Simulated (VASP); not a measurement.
VASP ran on this input.

File KPOINTS:
```
Automatic mesh
0
Gamma
14 14 8
0 0 0
```

**POSCAR**
```
Re
1
    1.3861266704    -2.4008417029    -0.0000000000
    1.3861266704     2.4008417029     0.0000000000
    0.0000000000     0.0000000000     4.4856314381
Re
2
Direct
  0.3333330000   0.6666670000   0.2500000000
  0.6937208045   0.3603868045   0.7500000000
```

### INCAR
```
ALGO = Normal
EDIFF = 1E-7
ENCUT = 480
GGA = PE
ISIF = 2
ISMEAR = 1
LASPH = .True.
LCHARG = .False.
LMAXMIX = 6
LREAL = .False.
LWAVE = .False.
NELM = 100
PREC = Accurate
SIGMA = 0.1
SYSTEM = Re
```

POTCAR, in this order: Re (PBE.64 set). Program: vasp_std.

Write an equivalent input for Quantum ESPRESSO's pw.x.

One equivalent input (not run):
```
&CONTROL
  calculation = 'scf'
  pseudo_dir = './pseudo'
  outdir = './out'
  tprnfor = .true.
  tstress = .true.
/
&SYSTEM
  ibrav = 0
  nat = 2
  ntyp = 1
  ecutwfc = 72
  occupations = 'smearing'
  smearing = 'methfessel-paxton'
  degauss = 0.00735
  input_dft = 'pbe'
/
&ELECTRONS
  conv_thr = 7.3e-09
  electron_maxstep = 100
/
ATOMIC_SPECIES
  Re 186.207 Re.upf
CELL_PARAMETERS angstrom
     1.3861267   -2.4008417   -0.0000000
     1.3861267    2.4008417    0.0000000
     0.0000000    0.0000000    4.4856314
ATOMIC_POSITIONS crystal
  Re   0.3333330  0.6666670  0.2500000
  Re   0.6937208  0.3603868  0.7500000
K_POINTS automatic
  14 14 8 0 0 0
```
Limits of the translation: the potentials are each code's own (VASP's PAW set, PseudoDojo norm-conserving files in pw.x), so ENCUT and ecutwfc are chosen apart and not converted; conv_thr bounds pw.x's estimated SCF error, while EDIFF bounds the energy change between steps.

The compound is Re in the hcp structure. This cell was strained or had an atom moved on purpose.
